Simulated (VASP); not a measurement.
A run of VASP 6.6.1 is set up as follows.

Contents of INCAR:

```
SYSTEM = CuTe
PREC = Accurate ; ENCUT = 520
EDIFF = 1E-6 ; ISMEAR = 0
SIGMA = 0.05 ; LREAL = .False.
LASPH = .True. ; NELM = 100
ALGO = Normal ; ISIF = 2
LWAVE = .False. ; LCHARG = .False.
ISPIN = 2 ; MAGMOM = 0.6 0
LORBIT = 11 ; NUPDOWN = 0
LMAXMIX = 4 ; LDAU = .True.
LDAUTYPE = 2 ; LDAUL = 2 -1
LDAUU = 7 0 ; LDAUJ = 0 0
LDAUPRINT = 1 ; METAGGA = R2SCAN
LMIXTAU = .True.
```

KPOINTS

```
Automatic mesh
0
Gamma
  5 5 5
  0 0 0
```

POSCAR

```
CuTe
1.0
    0.0000000000      3.1685600600      3.1685600600
    3.1685600600      0.0000000000      3.1685600600
    3.1685600600      3.1685600600      0.0000000000
Cu Te
1 1
Direct
    0.0000000000      0.0000000000      0.0000000000
    0.2500000000      0.2500000000      0.2500000000
```

Potentials or basis: VASP PAW PBE potentials, release 64 (Cu, Te).

Command:

```bash
$ cat potpaw_PBE.64/Cu/POTCAR potpaw_PBE.64/Te/POTCAR > POTCAR
$ mpirun -np 1 vasp_std > vasp.out
```

Task: What does it give for the pressure?

Result: -7.5 GPa.

Eigenvalues of the final occupation matrices:
| site | spin | trace | eigenvalues |
| --- | --- | --- | --- |
| site 1 d | 1 | 4.74 | 0.94 0.94 0.94 0.96 0.96 |
| site 1 d | 2 | 4.74 | 0.94 0.94 0.94 0.96 0.96 |

Caveat: the PAW data sets were made with another functional, which shifts forces and pressure a little; the total moment is fixed, so each spin has its own Fermi level; the U is typed as a test and isn't derived for this compound. The state reached can hang on the start; a lower one may exist.

The r2SCAN+U single point behind this (2 atoms in its input) needed 72 s of wall time on one MPI rank of Intel Xeon Platinum 8488C (Sapphire Rapids). The host was shared with other jobs.
